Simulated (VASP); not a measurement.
# ThSeO (P4/nmm) in VASP: a series of runs

One crystal, ThSeO, is run at these levels: PBEsol; tasks: single point.

Everything below comes from runs of VASP 6.6.1. Logs are shortened: lines on timing, memory, paths and dates and some standing lists are left out, and cuts for length are marked.

## (1) The structure

The structure is tetragonal, space group P4/nmm (No. 129). Conventional cell: a = 3.997 Å, b = 3.997 Å, c = 6.989 Å, α = 90.00°, β = 90.00°, γ = 90.00°. Th (site symmetry 4mm) is surrounded by 4 O at 2.39 Å. O (site symmetry -4m2) is surrounded by 4 Th at 2.39 Å. Around Se (site symmetry 4mm) lie 5 Th at 3.08 to 3.13 Å and 4 O at 3.24 Å and 4 Se at 3.40 Å.

The cell comes from a database or a generator and needn't be the stable form of this composition.

## (2) Single point, PBEsol

File INCAR:

```
  PREC = Accurate
  ENCUT = 520
  EDIFF = 1E-6
  ISMEAR = 0
  SIGMA = 0.05
  LREAL = False
  LASPH = True
  NELM = 100
  ALGO = Normal
  ISIF = 2
  LWAVE = False
  LCHARG = False
  GGA = PS
  NBANDS = 33
```

File KPOINTS:

```
Automatic mesh
0
Gamma
  10 10 6
```

File POSCAR:

```
ThSeO
1.0
    3.9965217427      0.0000000000      0.0000000000
    0.0000000000      3.9965217427      0.0000000000
    0.0000000000      0.0000000000      6.9890419391
Th O Se
2 2 2
Direct
    0.5000000000      0.0000000000      0.1882538166
    0.0000000000      0.5000000000      0.8117461834
    0.0000000000      0.0000000000      0.0000000000
    0.5000000000      0.5000000000      0.0000000000
    0.5000000000      0.0000000000      0.6357581257
    0.0000000000      0.5000000000      0.3642418743
```

Potentials or basis: VASP PAW PBE potentials, release 64 (Th, O, Se).

Launch:

```console
cat potpaw_PBE.64/Th/POTCAR potpaw_PBE.64/O/POTCAR potpaw_PBE.64/Se/POTCAR > POTCAR
mpirun -np 1 vasp_std > vasp.out
```

OUTCAR:

```text
PREC = Accurate
   ENCUT = 520
   EDIFF = 1E-6
   ISMEAR = 0
   LREAL = False
   LASPH = True
   NELM = 100
   ISIF = 2
   GGA = PS

 ion  position               nearest neighbor table
   1  0.500  0.000  0.188-   3 2.39   4 2.39   4 2.39   3 2.39   6 3.08   6 3.08   6 3.08   6 3.08
                             5 3.13
   2  0.000  0.500  0.812-   3 2.39   4 2.39   3 2.39   4 2.39   5 3.08   5 3.08   5 3.08   5 3.08
                             6 3.13
   3  0.000  0.000  0.000-   1 2.39   2 2.39   2 2.39   1 2.39
   4  0.500  0.500  0.000-   1 2.39   2 2.39   1 2.39   2 2.39
   5  0.500  0.000  0.636-   2 3.08   2 3.08   2 3.08   2 3.08   1 3.13
   6  0.000  0.500  0.364-   1 3.08   1 3.08   1 3.08   1 3.08   2 3.13

  LATTYP: Found a simple tetragonal cell.
 ALAT       =     3.9965217427
 C/A-ratio  =     1.7487811625

  Lattice vectors:

 A1 = (   3.9965217427,   0.0000000000,   0.0000000000)
 A2 = (   0.0000000000,   3.9965217427,   0.0000000000)
 A3 = (   0.0000000000,   0.0000000000,   6.9890419391)

Analysis of symmetry for initial positions (statically):
=====================================================================
 Subroutine PRICEL returns:
 Original cell was already a primitive cell.

 Routine SETGRP: Setting up the symmetry group for a
 simple tetragonal supercell.

 Subroutine GETGRP returns: Found 16 space group operations
 (whereof  8 operations were pure point group operations)
 out of a pool of 16 trial point group operations.

The static configuration has the point symmetry D_2d.
 The point group associated with its full space group is D_4h.

Analysis of symmetry for dynamics (positions and initial velocities):
=====================================================================
 Subroutine PRICEL returns:
 Original cell was already a primitive cell.

 Routine SETGRP: Setting up the symmetry group for a
 simple tetragonal supercell.

 Subroutine GETGRP returns: Found 16 space group operations
 (whereof  8 operations were pure point group operations)
 out of a pool of 16 trial point group operations.

The dynamic configuration has the point symmetry D_2d.
 The point group associated with its full space group is D_4h.

 Subroutine INISYM returns: Found 16 space group operations
 (whereof  8 operations are pure point group operations),
 and found     1 'primitive' translations

----------------------------------------------------------------------------------------

                                     Primitive cell

  volume of cell :     111.6303

  direct lattice vectors                    reciprocal lattice vectors
     3.996521743  0.000000000  0.000000000     0.250217580  0.000000000  0.000000000
     0.000000000  3.996521743  0.000000000     0.000000000  0.250217580  0.000000000
     0.000000000  0.000000000  6.989041939     0.000000000  0.000000000  0.143081127

  length of vectors
     3.996521743  3.996521743  6.989041939     0.250217580  0.250217580  0.143081127

  position of ions in fractional coordinates (direct lattice)
     0.500000000  0.000000000  0.188253817
     0.000000000  0.500000000  0.811746183
     0.000000000  0.000000000  0.000000000
     0.500000000  0.500000000  0.000000000
     0.500000000  0.000000000  0.635758126
     0.000000000  0.500000000  0.364241874

  ion indices of the primitive-cell ions
   primitive index   ion index
                 1           1
                 2           2
                 3           3
                 4           4
                 5           5
                 6           6

----------------------------------------------------------------------------------------

 KPOINTS: Automatic mesh

Automatic generation of k-mesh.
 Grid dimensions read from file:
 generate k-points for:   10   10    6

 Generating k-lattice:

  Cartesian coordinates                     Fractional coordinates (reciprocal lattice)
     0.025021758  0.000000000  0.000000000     0.100000000  0.000000000  0.000000000
     0.000000000  0.025021758  0.000000000     0.000000000  0.100000000  0.000000000
     0.000000000  0.000000000  0.023846855     0.000000000  0.000000000  0.166666667

  Length of vectors
     0.025021758  0.025021758  0.023846855

  Shift w.r.t. Gamma in fractional coordinates (k-lattice)
     0.000000000  0.000000000  0.000000000

 Subroutine IBZKPT returns following result:
 ===========================================

 Found     84 irreducible k-points:

 Following reciprocal coordinates:
            Coordinates               Weight
  0.000000  0.000000  0.000000      1.000000
  0.100000  0.000000  0.000000      4.000000
  0.200000  0.000000  0.000000      4.000000
  0.300000  0.000000  0.000000      4.000000
  0.400000  0.000000  0.000000      4.000000
  0.500000  0.000000  0.000000      2.000000
[... 16 lines left out ...]
  0.100000  0.000000  0.166667      8.000000
  0.200000  0.000000  0.166667      8.000000
 [... further k-points ...]
   k-points           NKPTS =     84   k-points in BZ     NKDIM =     84   number of bands    NBANDS=     33
   number of dos      NEDOS =    301   number of ions     NIONS =      6
   total plane-waves  NPLWV =  48600
   dimension x,y,z NGX =    30 NGY =   30 NGZ =   54
   dimension x,y,z NGXF=    60 NGYF=   60 NGZF=  108
   ions per type =               2   2   2
   NGX,Y,Z   is equivalent  to a cutoff of  12.48, 12.48, 12.84 a.u.
   NGXF,Y,Z  is equivalent  to a cutoff of  24.96, 24.96, 25.69 a.u.
 SYSTEM =  unknown system
   PREC   = accura    normal or accurate (medium, high low for compatibility)
   ISTART =      0    job   : 0-new  1-cont  2-samecut
   ICHARG =      2    charge: 1-file 2-atom 10-const
   ISPIN  =      1    spin polarized calculation?
   LNONCOLLINEAR =      F non collinear calculations
   LSORBIT =      F    spin-orbit coupling
   LASPH  =      T    aspherical Exc in radial PAW
   ENCUT  =  520.0 eV  38.22 Ry    6.18 a.u.   7.43  7.43 12.99*2*pi/ulx,y,z
   NELM   =    100;   NELMIN=  2; NELMDL= -5     # of ELM steps
   EDIFF  = 0.1E-05   stopping-criterion for ELM
   LREAL  =      F    real-space projection
   EDIFFG = 0.1E-04   stopping-criterion for IOM
   NSW    =      0    number of steps for IOM
   IBRION =     -1    ionic relax: 0-MD 1-quasi-New 2-CG
   NFREE  =      0    steps in history (QN), initial steepest desc. (CG)
   ISIF   =      2    stress and relaxation
   ISYM   =      2    0-nonsym 1-usesym 2-fastsym
   POTIM  = 0.5000    time-step for ionic-motion
   TEBEG  =    0.0;   TEEND  =   0.0 temperature during run
   PSTRESS=    0.0 pullay stress
   NELECT =      48.0000    total number of electrons
   NUPDOWN=      -1.0000    fix difference up-down
   EMIN   =  10.00;   EMAX   =-10.00  energy-range for DOS
   EFERMI =   0.00;   METHOD = LEGACY
   ISMEAR =     0;   SIGMA  =   0.05  broadening in eV -4-tet -1-fermi 0-gaus
   EFERMI_NEDOS =   21; number of points for ismear=-14 and -15
   IALGO  =     38    algorithm
   IMIX   =      4    mixing-type and parameters
     AMIX     =   0.40;   BMIX     =  1.00
     AMIX_MAG =   1.60;   BMIX_MAG =  1.00
  volume/ion in A,a.u.               =      18.61       125.55
  Fermi-wavevector in a.u.,A,eV,Ry     =   1.235647  2.335035 20.773710  1.526825
  Thomas-Fermi vector in A             =   2.370288
   LORBIT       =      0    0 simple, 1 ext, 2 COOP (PROOUT), +10 PAW based schemes
   GGA     = PS    functional components
   LHFCALC =     F    Hartree Fock is set to
   AEXX    =    0.0000 exact exchange contribution
   IVDW    =     0    specifies the selected vdW correction
   LEPSILON=     F    determine dielectric tensor
   LRPA    =     F    only Hartree local field effects (RPA)
 non-spin polarized calculation
 Gauss-broadening in eV      SIGMA  =   0.05
  energy-cutoff  :      520.00
  volume of cell :      111.63
 maximum number of plane-waves:      3046
 NGX is ok and might be reduce to    30
   NGX = 15   NGY = 15   NGZ = 25

 number of electron      47.9999988 magnetization

 Free energy of the ion-electron system (eV)
  ---------------------------------------------------
  ext. energy  EPLUGINS =         0.00000000
  ---------------------------------------------------
  free energy    TOTEN  =       -52.19699773 eV

  energy without entropy =      -52.19699773  energy(sigma->0) =      -52.19699773

 E-fermi :   6.8730     XC(G=0): -11.1959

 val. band max:        6.6250665252   @ k =   0.0000   0.0000   0.0000
 cond. band min:       7.2097485692   @ k =   0.0000   0.0000   0.0000
 fundamental gap:      0.5846820440
 Fermi energy:         6.8729785072

 k-point     1 :       0.0000    0.0000    0.0000
  band No.  band energies     occupation
      1     -32.4170      2.00000
      2     -32.3201      2.00000
      3     -13.8326      2.00000
      4     -11.9135      2.00000
      5     -10.5714      2.00000
      6     -10.5714      2.00000
[... 25 lines left out ...]
     32       9.7711      0.00000
     33       9.8096      0.00000

 k-point     2 :       0.1000    0.0000    0.0000
  band No.  band energies     occupation
      1     -32.4119      2.00000
      2     -32.3197      2.00000
      3     -13.8332      2.00000
      4     -12.1541      2.00000
      5     -10.5531      2.00000
      6     -10.4062      2.00000
[... 25 lines left out ...]
     32       9.7245      0.00000
     33       9.7362      0.00000
[... 754 lines left out ...]
     32       9.7751      0.00000
     33       9.7881      0.00000

 k-point    24 :       0.2000    0.0000    0.1667
  band No.  band energies     occupation
      1     -32.3977      2.00000
      2     -32.3197      2.00000
      3     -13.8338      2.00000
      4     -12.6224      2.00000
      5     -10.4992      2.00000
      6     -10.4912      2.00000
[... 25 lines left out ...]
     32       9.8051      0.00000
     33       9.8551      0.00000

 [... further k-points ...]

------------------------ aborting loop because EDIFF is reached ----------------------------------------

  FORCE on cell =-STRESS in cart. coord.  units (eV):
  Direction    XX          YY          ZZ          XY          YZ          ZX
  --------------------------------------------------------------------------------------
  -------------------------------------------------------------------------------------
  Total        0.2454462      0.2454462      0.1961993      0.0000000      0.0000000      0.0000000
  in kB        3.5227742      3.5227742      2.8159568      0.0000000      0.0000000      0.0000000
  external PRESSURE =       3.2871684 kB  Pullay stress =       0.0000000 kB

 VOLUME and BASIS-vectors are now :
 -----------------------------------------------------------------------------
  energy-cutoff  :      520.00
  volume of cell :      111.63
      direct lattice vectors                 reciprocal lattice vectors
     3.996521743  0.000000000  0.000000000     0.250217580  0.000000000  0.000000000
     0.000000000  3.996521743  0.000000000     0.000000000  0.250217580  0.000000000
     0.000000000  0.000000000  6.989041939     0.000000000  0.000000000  0.143081127

 POSITION                                       TOTAL-FORCE (eV/Angst)
 -----------------------------------------------------------------------------------
      1.99826      0.00000      1.31571         0.000000      0.000000      0.052566
      0.00000      1.99826      5.67333         0.000000     -0.000000     -0.052566
      0.00000      0.00000      0.00000         0.000000      0.000000     -0.000000
      1.99826      1.99826      0.00000         0.000000     -0.000000     -0.000000
      1.99826      0.00000      4.44334         0.000000      0.000000     -0.013445
      0.00000      1.99826      2.54570        -0.000000      0.000000      0.013445
 -----------------------------------------------------------------------------------
    total drift:                                0.000000      0.000000      0.000000

  FREE ENERGIE OF THE ION-ELECTRON SYSTEM (eV)
  ---------------------------------------------------
  free  energy   TOTEN  =       -52.1969977350 eV

  energy  without entropy=      -52.1969977350  energy(sigma->0) =      -52.19699773
```

It took 4.1 min on 1 thread of Intel Xeon 6975P-C (Granite Rapids), shared host; peak memory 0.43 GiB.

What came out:

* Free energy: -52.1970 eV
* Pressure: 0.3 GPa
* Largest force: 0.053 eV/Å
* Band gap on the k mesh: 0.58 eV, direct

Forces on the atoms (eV/Å):
```
Th   0.000  0.000  0.053
Th   0.000  0.000 -0.053
O    0.000  0.000  0.000
O    0.000  0.000  0.000
Se   0.000  0.000 -0.013
Se   0.000  0.000  0.013
```

Levels at points of the mesh, in eV from the valence-band top:
| k point | band 21 | band 22 | band 23 | band 24 | band 25 | band 26 | band 27 | band 28 |
| --- | --- | --- | --- | --- | --- | --- | --- | --- |
| (0.00, 0.00, 0.00) | -2.11 | -0.31 | 0.00 | 0.00 | 0.58 | 1.89 | 2.46 | 2.68 |
| (0.50, 0.00, 0.00) | -2.07 | -2.07 | -1.44 | -1.44 | 2.23 | 2.23 | 2.98 | 2.98 |
| (0.50, 0.50, 0.00) | -2.30 | -2.30 | -1.42 | -1.42 | 2.40 | 2.40 | 2.90 | 2.90 |
| (0.00, 0.00, 0.50) | -1.67 | -1.57 | -0.50 | -0.50 | 1.19 | 1.28 | 2.47 | 2.93 |
| (0.50, 0.00, 0.50) | -1.90 | -1.90 | -1.28 | -1.28 | 2.36 | 2.36 | 2.90 | 2.90 |
| (0.50, 0.50, 0.50) | -1.61 | -1.61 | -1.37 | -1.37 | 2.60 | 2.60 | 2.77 | 2.77 |

Caveat: the PAW data sets were made with another functional, which shifts forces and pressure a little; spin-orbit coupling is left out, which moves the levels of the heavy elements. A k mesh can miss the band edges.

## (3) Single point, PBEsol

File INCAR:

```
SYSTEM = ThSeO
ALGO = Normal
EDIFF = 1E-7
ENCUT = 520
GGA = PS
ISIF = 2
ISMEAR = 0
LASPH = .True.
LCHARG = .False.
LREAL = .False.
LWAVE = .False.
NBANDS = 33
NELM = 100
PREC = Accurate
SIGMA = 0.02
```

File KPOINTS:

```
k-points
0
Gamma
  10 10 6
  0 0 0
```

POSCAR is that of step 2.

Potentials or basis: VASP PAW PBE potentials, release 64 (Th, O, Se).

Launch:

```console
cat potpaw_PBE.64/Th/POTCAR potpaw_PBE.64/O/POTCAR potpaw_PBE.64/Se/POTCAR > POTCAR
mpirun -np 1 vasp_std > vasp.out
```

It took 4.1 min on 1 thread of Intel Xeon 6975P-C (Granite Rapids), shared host; peak memory 0.43 GiB.

Results (log left out):

- Free energy: -52.1970 eV
- Pressure: 0.3 GPa
- Largest force: 0.053 eV/Å
- Band gap on the k mesh: 0.58 eV, direct

Forces on the atoms (eV/Å):
```
Th   0.000  0.000  0.053
Th   0.000  0.000 -0.053
O    0.000  0.000  0.000
O    0.000  0.000  0.000
Se   0.000  0.000 -0.014
Se   0.000  0.000  0.014
```

Levels at points of the mesh, in eV from the valence-band top:
```
           k point  band 20  band 21  band 22  band 23  band 24  band 25  band 26  band 27  band 28  band 29
(0.00, 0.00, 0.00)    -2.11    -2.11    -0.31     0.00     0.00     0.58     1.89     2.46     2.68     2.84
(0.50, 0.00, 0.00)    -2.80    -2.07    -2.07    -1.44    -1.44     2.23     2.23     2.98     2.98     3.05
(0.50, 0.50, 0.00)    -3.63    -2.30    -2.30    -1.42    -1.42     2.40     2.40     2.90     2.90     2.99
(0.00, 0.00, 0.50)    -1.67    -1.67    -1.57    -0.50    -0.50     1.19     1.28     2.47     2.93     2.96
(0.50, 0.00, 0.50)    -2.84    -1.90    -1.90    -1.28    -1.28     2.36     2.36     2.90     2.90     3.07
(0.50, 0.50, 0.50)    -3.39    -1.61    -1.61    -1.37    -1.37     2.60     2.60     2.77     2.77     2.83
```

Caveat: the PAW data sets were made with another functional, which shifts forces and pressure a little; spin-orbit coupling is left out, which moves the levels of the heavy elements. A k mesh can miss the band edges.
